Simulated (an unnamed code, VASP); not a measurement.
# Be4Zn7Te4Se7 (ZnSe (14) / BeTe (8)) in two plane-wave programs

One calculation is typed for both programs; each brings its own data sets and cutoff. How far apart do they land? The structure shown is the end of the unnamed-code relaxation below.

Calculated with the unnamed code; plane waves, with VASP 6.6.1 beside it; single point at PBEsol.

## Step 1: Set-up

The cell holds 22 atoms: 7 Zn, 7 Se, 4 Be and 4 Te. Cell: a = 4.002 Å, b = 4.002 Å, c = 30.763 Å, α = 86.3°, β = 86.3°, γ = 90.0°. It derives from  (BeTe/ZnSe). The structure's axis is c.

## Step 2: unnamed code: relaxation, PBEsol

The unnamed code runs on its default PAW (the set named soft_2) files.

This run makes the geometry at which the two programs are then compared.

File input.yaml:

```yaml
crystal:
  lattice:
    - [4.002, 0.0, 0.0]
    - [0.0, 4.002, 0.0]
    - [2.001, 2.001, 30.6323106491]
  atoms:
    - { symbol: Zn, position: [0.0, 0.0, 0.0] }
    - { symbol: Se, position: [0.4771552245, -0.0228447755, 0.0456895509] }
    - { symbol: Zn, position: [0.4543104491, 0.4543104491, 0.0913791019] }
    - { symbol: Se, position: [-0.0685343264, 0.4314656736, 0.1370686528] }
    - { symbol: Zn, position: [-0.0913791019, -0.0913791019, 0.1827582037] }
    - { symbol: Se, position: [0.3857761227, -0.1142238773, 0.2284477547] }
    - { symbol: Zn, position: [0.3629313472, 0.3629313472, 0.2741373056] }
    - { symbol: Se, position: [-0.1599134283, 0.3400865717, 0.3198268565] }
    - { symbol: Zn, position: [-0.1827582037, -0.1827582037, 0.3655164075] }
    - { symbol: Se, position: [0.2943970208, -0.2056029792, 0.4112059584] }
    - { symbol: Zn, position: [0.2715522453, 0.2715522453, 0.4568955093] }
    - { symbol: Se, position: [-0.2512925301, 0.2487074699, 0.5025850603] }
    - { symbol: Zn, position: [-0.2741373056, -0.2741373056, 0.5482746112] }
    - { symbol: Se, position: [0.2030179189, -0.2969820811, 0.5939641621] }
    - { symbol: Be, position: [0.1873604591, 0.1873604591, 0.6252790817] }
    - { symbol: Te, position: [-0.3353219872, 0.1646780128, 0.6706439743] }
    - { symbol: Be, position: [-0.3580044334, -0.3580044334, 0.7160088669] }
    - { symbol: Te, position: [0.1193131203, -0.3806868797, 0.7613737594] }
    - { symbol: Be, position: [0.096630674, 0.096630674, 0.806738652] }
    - { symbol: Te, position: [-0.4260517723, 0.0739482277, 0.8521035446] }
    - { symbol: Be, position: [-0.4487342186, -0.4487342186, 0.8974684371] }
    - { symbol: Te, position: [0.0285833351, -0.4714166649, 0.9428333297] }
kpoints:
  mp_grid: { grid: [6, 6, 1] }
scf:
  occupations: { method: fixed }
  max_iter: 120
hamiltonian:
  xc: pbesol
relax:
  f_tol: 0.03
  max_steps: 40
  constraints: [{ sites: [2, 3, 4, 5, 6, 7, 8, 9, 10, 11] }]
output:
  forces: true
```

Launch:

```sh
dft run input.yaml --threads 4 --pin off --max-ram 10240MiB --backend cpu --events-out ev --progress --plain --runs-dir out
```

Numbers of over 12 decimals in the logs are rounded to 6 here.

What it wrote:

```text
Warning: crystal.symmetry: narrowed to the stabiliser of the k-point mesh — unitary ops 4 → 1; excluded 3 operations that carry a point of the 6×6×1 mesh (shift [0, 0, 0]) off the mesh (the run samples exactly the mesh kpoints.mp_grid names, as under crystal.symmetry.detect: false, and its converged state has the mesh's symmetry, not the crystal's; ε∞, the Born charges and the force constants of a linear response (`dielectric:` by the response, `phonons.method: dfpt`) are averaged over those of the crystal's operations that the state keeps within a tolerance, where `mesh_tensors`, `unaveraged_element` or `gamma_mean_max_change_ev_ang2` stands beside them; [rest of the remark cut]
Engine: dft, aarch64-unknown-linux-gnu
Pseudopotentials: kind: paw
Pseudopotential: Zn, paw, valence charge 12, recommended cutoff 420 eV (normal), Zn.paw
Pseudopotential: Se, paw, valence charge 16, recommended cutoff 420 eV (normal), Se.paw
Pseudopotential: Be, paw, valence charge 2, recommended cutoff 420 eV (normal), Be.paw
Pseudopotential: Te, paw, valence charge 16, recommended cutoff 420 eV (normal), Te.paw
Functional definition: PBEsol
  exchange = pbesol_x
  correlation = pbesol_c
Crystal: 22 atoms, lattice volume = 490.607 Å³
Basis set: ecut = 420 eV, 9611 PW (Γ), exchange–correlation on 54×54×432 points (8 copies of the dense FFT grid, shifted against one another)
Bands: 161, of which v1, the nominal top of the filled ones, is band 134 counted from 1 (133 counted from 0)
Symmetry: 1 space group operations
k-points: 20 of 36 (time reversal used)
Non-local potential: Zn, projectors of the file, l = 0: 2, l = 1: 2, l = 2: 3, l = 3: 1
Non-local potential: Se, projectors of the file, l = 0: 2, l = 1: 2, l = 2: 3, l = 3: 1
Non-local potential: Be, projectors of the file, l = 0: 2, l = 1: 2, l = 2: 1
Non-local potential: Te, projectors of the file, l = 0: 2, l = 1: 2, l = 2: 2, l = 3: 2
PAW form: soft (Blöchl's): semilocal exchange-correlation on the pseudo side does not see the compensation charge
PAW frozen core: Zn, regenerated for the run's functional, and the local potential with it (the file was generated under x = pbe(κ = 0.804, μ = 0.219515), c = pbe(β = 0.066725))
PAW frozen core: Se, regenerated for the run's functional, and the local potential with it (the file was generated under x = pbe(κ = 0.804, μ = 0.219515), c = pbe(β = 0.066725))
PAW frozen core: Be, regenerated for the run's functional, and the local potential with it (the file was generated under x = pbe(κ = 0.804, μ = 0.219515), c = pbe(β = 0.066725))
PAW frozen core: Te, regenerated for the run's functional, and the local potential with it (the file was generated under x = pbe(κ = 0.804, μ = 0.219515), c = pbe(β = 0.066725))
PAW one-centre angular grid: Zn, 590 points (default); XC on 64 Gauss nodes
PAW one-centre angular grid: Se, 590 points (default); XC on 64 Gauss nodes
PAW one-centre angular grid: Be, 110 points (default); XC on 64 Gauss nodes
PAW one-centre angular grid: Te, 590 points (default); XC on 64 Gauss nodes
Initial density: superposition of atomic densities (neutral atoms: chi_scale 0, normalization atom), corrected by the library's trained network
Initial wavefunctions: pseudopotential atomic-orbital guess
Functional: x = pbesol(κ = 0.804, μ = 0.123457), c = pbesol(β = 0.046)
SCF iter   1: F=—  HF=-88915.312796 eV  |F-HF|=—  |Δ(HF+E_count)|=         —  Δρ=3.56e-3  dr2=1.71e-1  ethr=1.77e-3  ⟨swp⟩=5.3  Hψ=10714  notcnv=0  defer=473
preconditioner: auto → Resta (q_TF=auto, 2.467 Å⁻¹)  ε∞=5.1  [insulator: Δε(μ)=1.236 eV  Ē_g=10.367 eV  n_scr=140 (ndim 8)  ℏωp=21.1 eV  f_vac=0.064  ε∞_Penn≈5.1]
SCF iter   2: F=—  HF=-88915.278215 eV  |F-HF|=—  |Δ(HF+E_count)|=   3.46e-2  Δρ=1.30e-3  dr2=1.61e-2  ethr=6.37e-5  ⟨swp⟩=2.9  Hψ=4943  notcnv=0  defer=499
SCF iter   3: F=—  HF=-88915.275253 eV  |F-HF|=—  |Δ(HF+E_count)|=   2.96e-3  Δρ=9.90e-4  dr2=4.98e-3  ethr=6.02e-6  ⟨swp⟩=2.6  Hψ=4382  notcnv=0  defer=500
SCF iter   4: F=—  HF=-88915.274290 eV  |F-HF|=—  |Δ(HF+E_count)|=   9.63e-4  Δρ=3.76e-4  dr2=9.15e-4  ethr=1.86e-6  ⟨swp⟩=2.1  Hψ=4274  notcnv=0  defer=500
SCF iter   5: F=—  HF=-88915.274349 eV  |F-HF|=—  |Δ(HF+E_count)|=   5.87e-5  Δρ=1.35e-4  dr2=1.11e-4  ethr=3.41e-7  ⟨swp⟩=2.0  Hψ=4407  notcnv=0  defer=500
SCF iter   6: F=-88915.274432 eV  HF=-88915.274426 eV  |F-HF|=5.88e-6  |Δ(HF+E_count)|=   7.69e-5  Δρ=3.83e-5  dr2=7.37e-6  ethr=8.40e-9  ⟨swp⟩=3.1  Hψ=13101  notcnv=0
SCF 1 converged in 6 iterations: F = -88915.274432 eV  dr2 = 7.37e-6
  greatest PAW one-centre occupation: 1.000 electrons in one spin orbital (limit 2), on the Se atom at site 13 (counted from 0), in its partial waves of l = 2
relax step   1: F+E_penalty+E_count = -88915.27443178 eV  Δ(F+E_penalty+E_count) = +0.000e0 eV  max|allowed force component| = 7.426e-1 eV/Å  Δτ_max = 0.0000 Å  (6 SCF iters, dr2 threshold 2.25e-5 eV, accepted)
[...]
relax step   2: F+E_penalty+E_count = -88915.37767485 eV  Δ(F+E_penalty+E_count) = -1.032e-1 eV  max|allowed force component| = 3.523e-1 eV/Å  Δτ_max = 0.1945 Å  (6 SCF iters, dr2 threshold 3.45e-5 eV, accepted)
[...]
relax step   3: F+E_penalty+E_count = -88915.39427876 eV  Δ(F+E_penalty+E_count) = -1.660e-2 eV  max|allowed force component| = 6.725e-2 eV/Å  Δτ_max = 0.0376 Å  (6 SCF iters, dr2 threshold 7.76e-6 eV, accepted)
[...]
relax step   4: F+E_penalty+E_count = -88915.39496682 eV  Δ(F+E_penalty+E_count) = -6.881e-4 eV  max|allowed force component| = 1.971e-2 eV/Å  Δτ_max = 0.0206 Å  (7 SCF iters, accepted)
SCF converged after 7 iterations
Free energy (F): -88915.394967 eV
Harris-Foulkes:  -88915.394967 eV  (|F-HF|=3.47e-8)
Internal energy: -88915.394967 eV  (E = F + TS)
E sigma→0 (E₀):  -88915.394967 eV
Fermi energy:    7.407492 eV
--- Per-component energies (eV) ---
  E_band       = -3736.334971
  E_kinetic    = 2553.814232
  E_local      = -53519.899407  (includes V_loc(G=0)·N_el)
  E_nonlocal   = -1053.641542
  E_hartree    = 26307.770779
  E_xc         = -2244.005047
  E_vxc        = -1553.432496  (∫ρ·V_xc dr)
  E_paw        = -44181.644560  (= ΣΔE_a)
  E_vpaw       = -2778.714094  (= ΣTr[D̂ρ^β])
  E_aug_tail   = -0.007299  (compensation charges beyond the density's cutoff)
  E_ewald      = -16791.960146
  E_core_change = 14.178024  (= ΣΔE_core)
  E_smearing   = -0.000000  (= −TS)
  E_closure    = 0.000000  (closes the sum)
  Σ components = -88915.394967   (vs F -88915.394967, Δ=0.00e0)
--- Forces (eV/Å), atoms counted from 1 ---
  atom   1  Zn    -0.00000146    -0.00000205    -0.01970606
  atom   2  Se     0.00000503    -0.00000151     0.01052766
  atom   3  Zn     0.00001591    -0.00003036     0.04405794
  atom   4  Se    -0.00002471     0.00005399     0.00020430
  atom   5  Zn     0.00001956    -0.00002644     0.00344122
  atom   6  Se    -0.00002171     0.00001417    -0.00141966
  atom   7  Zn     0.00001991    -0.00001900     0.00121135
  atom   8  Se    -0.00001640     0.00001531    -0.00047453
  atom   9  Zn     0.00002286    -0.00002048    -0.00066797
  atom  10  Se    -0.00003733     0.00003839     0.00123764
  atom  11  Zn     0.00001480    -0.00001613    -0.00401477
  atom  12  Se     0.00000600    -0.00000767    -0.02464445
  atom  13  Zn    -0.00000167     0.00000045    -0.01020582
  atom  14  Se     0.00000322    -0.00000462     0.00455372
  atom  15  Be    -0.00000159     0.00000301    -0.00066358
  atom  16  Te     0.00000075     0.00000377    -0.00250100
  atom  17  Be     0.00000154    -0.00000315     0.00387460
  atom  18  Te    -0.00000276     0.00000275    -0.00093809
  atom  19  Be     0.00000220    -0.00000227     0.00178243
  atom  20  Te    -0.00000303     0.00000130     0.00009816
  atom  21  Be     0.00000198     0.00000003     0.00422527
  atom  22  Te    -0.00000254     0.00000075    -0.00994041
  max |Σ_I F_I| component: 3.79e-5 eV/Å
--- Relaxed structure (4 steps of the walk, 4 accepted, 0 SCFs on fresh bases) ---
  F+E_penalty+E_count = -88915.39496682 eV   max|allowed force component| = 1.971e-2 eV/Å
  atoms:
    - { symbol: Zn, position: [-0.000225831, -0.000231646, 0.000452016] }
    - { symbol: Se, position: [0.477072, -0.022929, 0.045856] }
    - { symbol: Zn, position: [0.45431044905, 0.45431044905, 0.091379] }
    - { symbol: Se, position: [-0.068534, 0.431466, 0.1370686528] }
    - { symbol: Zn, position: [-0.091379, -0.091379, 0.182758] }
    - { symbol: Se, position: [0.385776, -0.114224, 0.2284477547] }
    - { symbol: Zn, position: [0.362931, 0.362931, 0.2741373056] }
    - { symbol: Se, position: [-0.159913, 0.340087, 0.3198268565] }
    - { symbol: Zn, position: [-0.18275820375, -0.18275820375, 0.365516] }
    - { symbol: Se, position: [0.294397, -0.205603, 0.4112059584] }
    - { symbol: Zn, position: [0.27155224535, 0.27155224535, 0.4568955093] }
    - { symbol: Se, position: [-0.251293, 0.248707, 0.5025850603] }
    - { symbol: Zn, position: [-0.274046, -0.274051, 0.548101] }
    - { symbol: Se, position: [0.202960, -0.297040, 0.594088] }
    - { symbol: Be, position: [0.184290, 0.184293, 0.631423] }
    - { symbol: Te, position: [-0.338330, 0.161670, 0.676665] }
    - { symbol: Be, position: [-0.360854, -0.360852, 0.721709] }
    - { symbol: Te, position: [0.116553, -0.383448, 0.766894] }
    - { symbol: Be, position: [0.093973, 0.093975, 0.812051] }
    - { symbol: Te, position: [-0.428617, 0.071383, 0.857231] }
    - { symbol: Be, position: [-0.451283, -0.451280, 0.902558] }
    - { symbol: Te, position: [0.026422, -0.473579, 0.947147] }
```

It took 2.1 min on 4 threads of Arm Neoverse V2, shared host; peak memory 2.3 GiB.

The column dr2 measures how far the density is from self-consistency, as an energy; F and HF (Harris–Foulkes) agree once it is small.

(Continued in part 2 of 2.)

[Lines on the potential files, build, host, timing and source positions are cut from VASP's logs without a mark.]

[Logs are printed without paths, hosts, clocks, repeated set-up lines and the standing remarks that a program may print on its own settings, such as how far it seeks lower states.]

[Hosts, paths, dates, database ids (printed as entryN), source tags and the programs' standing remarks are cut or masked in the printed files.]
